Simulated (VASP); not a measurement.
A 63-atom supercell of SiC (zinc blende) holds Si vacancy in charge state +0. It is relaxed twice in a fixed cell: once without spin polarisation (0 μB, with partly filled levels), and once spin-polarised with the total moment held at 2 μB. An open-shell singlet, with opposite spins on different atoms, was not tried. The numbers are results of PBE GGA, VASP's PBE PAW potentials (set 64) (plane waves; VASP), not measurements. Run with PREC = Normal, LREAL = Auto, ISYM = 0, EDIFF = 1E-5, 400 eV cut-off, 1×1×1 Γ-centred mesh, Gaussian smearing of 0.050 eV, potentials Si C.

The supercell is sampled at Γ alone, which is coarse: total energies, pressure and levels can be off, energies of defects by several tenths of an eV.

Question: Which of these two states lies lower, and by how much in this cell at Γ?

Answer: The state with 2 μB lies lower, by 0.41 eV.

The cell is a supercell with a defect, built from SiC (zinc blende).
